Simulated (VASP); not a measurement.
Input:

```
CSi
1.0
    4.37933     0.00000     0.00000
    0.00000     3.09665     0.00000
    0.00000     0.00000    24.35645
Si C
6 6
Direct
  0.95707   0.00000   0.64854
  0.50697   0.50000   0.59759
  0.00543   0.00000   0.53122
  0.50543   0.50000   0.46878
  0.00697   0.00000   0.40241
  0.45707   0.50000   0.35146
  0.26293   0.00000   0.59607
  0.76264   0.50000   0.65857
  0.25497   0.00000   0.46804
  0.75497   0.50000   0.53196
  0.26264   0.00000   0.34143
  0.76293   0.50000   0.40393
```

Level of theory: PBE GGA, VASP's PBE PAW potentials (set 64) (plane waves; VASP). Run with PREC = Normal, 450 eV cut-off, 5×7×1 Γ-centred mesh, Gaussian smearing of 0.050 eV, potentials Si C.

Task: Predict the energy per atom (σ→0).

Result: 
The energy per atom (σ→0) is -7.122 eV/atom.

Only differences to runs with the same potentials and settings are physical.

The cell is a thin slab with vacuum, built from SiC (zinc blende): (110) face.
